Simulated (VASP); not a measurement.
# P in VASP: settings compared

Aim: see how the results for P move with the level of theory and the settings. Levels: LDA, HSE06. Tasks: single point.

Everything below comes from runs of VASP 6.6.1. Logs are shortened: lines on timing, memory, paths and dates and some standing lists are left out, and cuts for length are marked.

## (1) The cell of the first run

The cell holds a slab with vacuum, 2 atoms: a = 3.214 Å, b = 3.214 Å, c = 25.700 Å, α = 90.00°, β = 90.00°, γ = 120.00°.

## (2) Single point, LDA

Input file INCAR:

```
ALGO = Normal
DIPOL = 0.5 0.5 0.500
EDIFF = 1E-6
ENCUT = 520
GGA = CA
IDIPOL = 3
ISIF = 2
ISMEAR = 0
LASPH = True
LCHARG = False
LDIPOL = True
LREAL = False
LUSENCCL = False
LWAVE = False
NBANDS = 12
NELM = 60
PREC = Accurate
SIGMA = 0.01
```

Input file KPOINTS:

```
k-points
0
Gamma
  12 12 1
```

Input file POSCAR:

```
P
1.0
    3.2137077906      0.0000000000      0.0000000000
   -1.6068538953      2.7831525870      0.0000000000
    0.0000000000      0.0000000000     25.7000000000
P
2
Direct
    0.3333333333      0.6666666667      0.4758707020
    0.6666666667      0.3333333333      0.5241292980
```

Potentials or basis: VASP PAW LDA potentials, release 64 (P).

Command:

```sh
cat potpaw_LDA.64/P/POTCAR > POTCAR
mpirun -np 1 vasp_std > vasp.out
```

OUTCAR:

```text
EDIFF = 1E-6
   ENCUT = 520
   GGA = CA
   ISIF = 2
   ISMEAR = 0
   LASPH = True
   LREAL = False
   NELM = 60
   PREC = Accurate

 ion  position               nearest neighbor table
   1  0.333  0.667  0.476-   2 2.23   2 2.23   2 2.23
   2  0.667  0.333  0.524-   1 2.23   1 2.23   1 2.23

  LATTYP: Found a hexagonal cell.
 ALAT       =     3.2137077906
 C/A-ratio  =     7.9969934028

  Lattice vectors:

 A1 = (   3.2137077906,   0.0000000000,   0.0000000000)
 A2 = (  -1.6068538953,   2.7831525870,   0.0000000000)
 A3 = (   0.0000000000,   0.0000000000,  25.7000000000)

Analysis of symmetry for initial positions (statically):
=====================================================================
 Subroutine PRICEL returns:
 Original cell was already a primitive cell.

 Routine SETGRP: Setting up the symmetry group for a
 hexagonal supercell.

 Subroutine GETGRP returns: Found 12 space group operations
 (whereof 12 operations were pure point group operations)
 out of a pool of 24 trial point group operations.

The static configuration has the point symmetry D_3d.

Analysis of symmetry for dynamics (positions and initial velocities):
=====================================================================
 Subroutine PRICEL returns:
 Original cell was already a primitive cell.

 Routine SETGRP: Setting up the symmetry group for a
 hexagonal supercell.

 Subroutine GETGRP returns: Found 12 space group operations
 (whereof 12 operations were pure point group operations)
 out of a pool of 24 trial point group operations.

The dynamic configuration has the point symmetry D_3d.

 Subroutine INISYM returns: Found 12 space group operations
 (whereof 12 operations are pure point group operations),
 and found     1 'primitive' translations

----------------------------------------------------------------------------------------

                                     Primitive cell

  volume of cell :     229.8669

  direct lattice vectors                    reciprocal lattice vectors
     3.213707791  0.000000000  0.000000000     0.311167058  0.179652385 -0.000000000
    -1.606853895  2.783152587  0.000000000     0.000000000  0.359304770  0.000000000
     0.000000000  0.000000000 25.700000000     0.000000000 -0.000000000  0.038910506

  length of vectors
     3.213707791  3.213707791 25.700000000     0.359304770  0.359304770  0.038910506

  position of ions in fractional coordinates (direct lattice)
     0.333333333  0.666666667  0.475870702
     0.666666667  0.333333333  0.524129298

  ion indices of the primitive-cell ions
   primitive index   ion index
                 1           1
                 2           2

----------------------------------------------------------------------------------------

 KPOINTS: k-points

Automatic generation of k-mesh.
 Grid dimensions read from file:
 generate k-points for:   12   12    1

 Generating k-lattice:

  Cartesian coordinates                     Fractional coordinates (reciprocal lattice)
     0.025930588  0.014971032 -0.000000000     0.083333333  0.000000000  0.000000000
     0.000000000  0.029942064  0.000000000     0.000000000  0.083333333  0.000000000
     0.000000000 -0.000000000  0.038910506     0.000000000  0.000000000  1.000000000

  Length of vectors
     0.029942064  0.029942064  0.038910506

  Shift w.r.t. Gamma in fractional coordinates (k-lattice)
     0.000000000  0.000000000  0.000000000

 Subroutine IBZKPT returns following result:
 ===========================================

 Found     19 irreducible k-points:

 Following reciprocal coordinates:
            Coordinates               Weight
  0.000000  0.000000  0.000000      1.000000
  0.083333  0.000000  0.000000      6.000000
  0.166667  0.000000  0.000000      6.000000
  0.250000  0.000000  0.000000      6.000000
  0.333333  0.000000  0.000000      6.000000
  0.416667  0.000000  0.000000      6.000000
[... 11 lines left out ...]
  0.333333  0.250000  0.000000     12.000000
  0.333333  0.333333  0.000000      2.000000
   k-points           NKPTS =     19   k-points in BZ     NKDIM =     19   number of bands    NBANDS=     12
   number of dos      NEDOS =    301   number of ions     NIONS =      2
   total plane-waves  NPLWV = 110592
   dimension x,y,z NGX =    24 NGY =   24 NGZ =  192
   dimension x,y,z NGXF=    48 NGYF=   48 NGZF=  384
   ions per type =               2
   NGX,Y,Z   is equivalent  to a cutoff of  12.42, 12.42, 12.42 a.u.
   NGXF,Y,Z  is equivalent  to a cutoff of  24.83, 24.83, 24.84 a.u.
 SYSTEM =  unknown system
   PREC   = accura    normal or accurate (medium, high low for compatibility)
   ISTART =      0    job   : 0-new  1-cont  2-samecut
   ICHARG =      2    charge: 1-file 2-atom 10-const
   ISPIN  =      1    spin polarized calculation?
   LNONCOLLINEAR =      F non collinear calculations
   LSORBIT =      F    spin-orbit coupling
   LASPH  =      T    aspherical Exc in radial PAW
   ENCUT  =  520.0 eV  38.22 Ry    6.18 a.u.   5.98  5.98 47.78*2*pi/ulx,y,z
   NELM   =     60;   NELMIN=  2; NELMDL= -5     # of ELM steps
   EDIFF  = 0.1E-05   stopping-criterion for ELM
   LREAL  =      F    real-space projection
   EDIFFG = 0.1E-04   stopping-criterion for IOM
   NSW    =      0    number of steps for IOM
   IBRION =     -1    ionic relax: 0-MD 1-quasi-New 2-CG
   NFREE  =      0    steps in history (QN), initial steepest desc. (CG)
   ISIF   =      2    stress and relaxation
   ISYM   =      2    0-nonsym 1-usesym 2-fastsym
   POTIM  = 0.5000    time-step for ionic-motion
   TEBEG  =    0.0;   TEEND  =   0.0 temperature during run
   PSTRESS=    0.0 pullay stress
   NELECT =      10.0000    total number of electrons
   NUPDOWN=      -1.0000    fix difference up-down
   EMIN   =  10.00;   EMAX   =-10.00  energy-range for DOS
   EFERMI =   0.00;   METHOD = LEGACY
   ISMEAR =     0;   SIGMA  =   0.01  broadening in eV -4-tet -1-fermi 0-gaus
   EFERMI_NEDOS =   21; number of points for ismear=-14 and -15
   IALGO  =     38    algorithm
   IMIX   =      4    mixing-type and parameters
     AMIX     =   0.40;   BMIX     =  1.00
     AMIX_MAG =   1.60;   BMIX_MAG =  1.00
  volume/ion in A,a.u.               =     114.93       775.61
  Fermi-wavevector in a.u.,A,eV,Ry     =   0.575770  1.088048  4.510488  0.331512
  Thomas-Fermi vector in A             =   1.618000
   LORBIT       =      0    0 simple, 1 ext, 2 COOP (PROOUT), +10 PAW based schemes
   GGA     = CA    functional components
   LHFCALC =     F    Hartree Fock is set to
   AEXX    =    0.0000 exact exchange contribution
   IVDW    =     0    specifies the selected vdW correction
   LEPSILON=     F    determine dielectric tensor
   LRPA    =     F    only Hartree local field effects (RPA)
 non-spin polarized calculation
 Gauss-broadening in eV      SIGMA  =   0.01
  energy-cutoff  :      520.00
  volume of cell :      229.87
 maximum number of plane-waves:      6258
 NGX is ok and might be reduce to    24
   NGX = 11   NGY = 11   NGZ = 95

 dipolmoment           0.000000      0.000000      0.000000 electrons x Angstroem

 number of electron      10.0000001 magnetization

 dipolmoment           0.000000      0.000000     -0.000000 electrons x Angstroem

 Free energy of the ion-electron system (eV)
  ---------------------------------------------------
  ext. energy  EPLUGINS =         0.00000000
  ---------------------------------------------------
  free energy    TOTEN  =       -11.84052238 eV

  energy without entropy =      -11.84052238  energy(sigma->0) =      -11.84052238

 E-fermi :  -4.3150     XC(G=0):  -2.1326

 val. band max:       -4.4024449791   @ k =   0.0000   0.0000   0.0000
 cond. band min:      -2.5514081948   @ k =   0.3333   0.0000   0.0000
 fundamental gap:      1.8510367843
 Fermi energy:        -4.3150473207

 k-point     1 :       0.0000    0.0000    0.0000
  band No.  band energies     occupation
      1     -18.8837      2.00000
      2     -11.0480      2.00000
      3      -5.0617      2.00000
      4      -4.4024      2.00000
      5      -4.4024      2.00000
      6      -0.3611      0.00000
      7      -0.3611      0.00000
      8      -0.2113      0.00000
      9       0.8994      0.00000
     10       1.6308      0.00000
     11       2.0700      0.00000
     12       2.2946      0.00000

 k-point     2 :       0.0833    0.0000    0.0000
  band No.  band energies     occupation
      1     -18.7662      2.00000
      2     -10.9582      2.00000
      3      -5.3318      2.00000
      4      -4.9843      2.00000
      5      -4.6738      2.00000
      6      -0.6715      0.00000
      7      -0.0162      0.00000
      8       0.6158      0.00000
      9       1.0692      0.00000
     10       1.7454      0.00000
     11       2.1955      0.00000
     12       2.4291      0.00000

 k-point     3 :       0.1667    0.0000    0.0000
  band No.  band energies     occupation
      1     -18.4159      2.00000
      2     -10.7238      2.00000
      3      -7.0328      2.00000
      4      -5.2510      2.00000
      5      -4.7793      2.00000
      6      -1.4009      0.00000
      7       0.6619      0.00000
      8       1.3428      0.00000
      9       1.5541      0.00000
     10       2.2210      0.00000
     11       2.5997      0.00000
     12       2.8316      0.00000
[... 211 lines left out ...]
 k-point    18 :       0.3333    0.2500    0.0000
  band No.  band energies     occupation
      1     -14.9871      2.00000
      2     -13.4005      2.00000
      3      -9.6625      2.00000
      4      -6.9008      2.00000
      5      -5.6744      2.00000
      6      -2.1284      0.00000
      7       0.3904      0.00000
      8       1.3900      0.00000
      9       3.3505      0.00000
     10       4.5582      0.00000
     11       5.6533      0.00000
     12       5.7599      0.00000

 k-point    19 :       0.3333    0.3333    0.0000
  band No.  band energies     occupation
      1     -14.1405      2.00000
      2     -14.1405      2.00000
      3     -10.0602      2.00000
      4      -6.2106      2.00000
      5      -6.2106      2.00000
      6      -2.4783      0.00000
      7       1.0892      0.00000
      8       1.0892      0.00000
      9       3.8152      0.00000
     10       5.5629      0.00000
     11       5.5629      0.00000
     12       5.6935      0.00000

------------------------ aborting loop because EDIFF is reached ----------------------------------------

 vacuum level on the upper side and lower side of the slab       (xc-potential included)        -0.009        -0.009

  FORCE on cell =-STRESS in cart. coord.  units (eV):
  Direction    XX          YY          ZZ          XY          YZ          ZX
  --------------------------------------------------------------------------------------
  -------------------------------------------------------------------------------------
  Total       -0.0538566     -0.0538566     -0.1050439      0.0000000      0.0000000     -0.0000000
  in kB       -0.3753814     -0.3753814     -0.7321581      0.0000000      0.0000000     -0.0000000
  external PRESSURE =      -0.4943070 kB  Pullay stress =       0.0000000 kB

 VOLUME and BASIS-vectors are now :
 -----------------------------------------------------------------------------
  energy-cutoff  :      520.00
  volume of cell :      229.87
      direct lattice vectors                 reciprocal lattice vectors
     3.213707791  0.000000000  0.000000000     0.311167058  0.179652385 -0.000000000
    -1.606853895  2.783152587  0.000000000     0.000000000  0.359304770  0.000000000
     0.000000000  0.000000000 25.700000000     0.000000000 -0.000000000  0.038910506

 POSITION                                       TOTAL-FORCE (eV/Angst)
 -----------------------------------------------------------------------------------
     -0.00000      1.85544     12.22988         0.000000     -0.000000      0.078281
      1.60685      0.92772     13.47012         0.000000      0.000000     -0.078281
 -----------------------------------------------------------------------------------
    total drift:                               -0.000000     -0.000000      0.000000

  FREE ENERGIE OF THE ION-ELECTRON SYSTEM (eV)
  ---------------------------------------------------
  free  energy   TOTEN  =       -11.8405223780 eV

  energy  without entropy=      -11.8405223780  energy(sigma->0) =      -11.84052238

 vacuum level on the upper side and lower side of the slab         1.884         1.884
```

Run time: 41 s. Hardware: 1 × NVIDIA H100 80GB with 1 thread of AMD EPYC 7R13 (Zen 3), shared host; peak memory 1.4 GiB.

Results:

```yaml
Free_energy: -11.8405 eV
Largest_force: 0.078 eV/Å
Band_gap_on_the_k_mesh: 1.85 eV, indirect (least direct gap 2.17 eV)
```

Forces in eV/Å, atoms in the order of the input:
```
P    0.000  0.000  0.078
P    0.000  0.000 -0.078
```

## (3) Single point, HSE06

POSCAR is that of step 2.

Input file INCAR.step1:

```
  PREC = Accurate
  ENCUT = 520
  EDIFF = 1E-5
  ISMEAR = 0
  SIGMA = 0.01
  LREAL = F
  LASPH = T
  NELM = 80
  ALGO = Normal
  ISIF = 2
  LWAVE = T
  LCHARG = F
  LDIPOL = T
  IDIPOL = 3
  DIPOL = 0.5 0.5 0.500
  NBANDS = 12
  GGA = PE
  LUSENCCL = F
```

Input file INCAR.step2:

```
  PREC = Accurate
  ENCUT = 520
  EDIFF = 1E-6
  ISMEAR = 0
  SIGMA = 0.01
  LREAL = F
  LASPH = T
  NELM = 80
  ALGO = Normal
  ISIF = 2
  LWAVE = F
  LCHARG = F
  LDIPOL = T
  IDIPOL = 3
  DIPOL = 0.5 0.5 0.500
  GGA = PE
  LHFCALC = T
  HFSCREEN = 0.2079
  PRECFOCK = Normal
  NBANDS = 12
  ISTART = 1
  LUSENCCL = F
```

Input file KPOINTS:

```
Automatic mesh
0
Gamma
  6 6 1
```

Potentials or basis: VASP PAW PBE potentials, release 64 (P).

Command:

```sh
cat potpaw_PBE.64/P/POTCAR > POTCAR
cp INCAR.step1 INCAR
mpirun -np 1 vasp_std > vasp.out
cp INCAR.step2 INCAR
mpirun -np 1 vasp_std > vasp.out
```

Wall time 5.1 min (1 × NVIDIA H100 80GB with 1 thread of AMD EPYC 7R13 (Zen 3), shared host); peak memory 1.3 GiB.

It converged, with:

```yaml
Free_energy: -12.8181 eV
Largest_force: 0.359 eV/Å
Band_gap_on_the_k_mesh: 2.71 eV, indirect (least direct gap 3.14 eV)
```

Forces in eV/Å, atoms in the order of the input:
```
P    0.000  0.000  0.359
P    0.000  0.000 -0.359
```

Levels at points of the mesh, in eV from the valence-band top:
```
           k point  band 1  band 2  band 3  band 4  band 5  band 6  band 7  band 8  band 9  band 10
(0.00, 0.00, 0.00)  -16.06   -7.47   -0.75    0.00    0.00    5.04    5.04    5.35    5.89     6.43
(0.50, 0.00, 0.00)  -12.40  -10.14   -3.65   -2.53   -1.66    2.81    4.21    6.58    7.18    10.57
```

Caveat: the PAW data sets were made with another functional, which shifts forces and pressure a little.
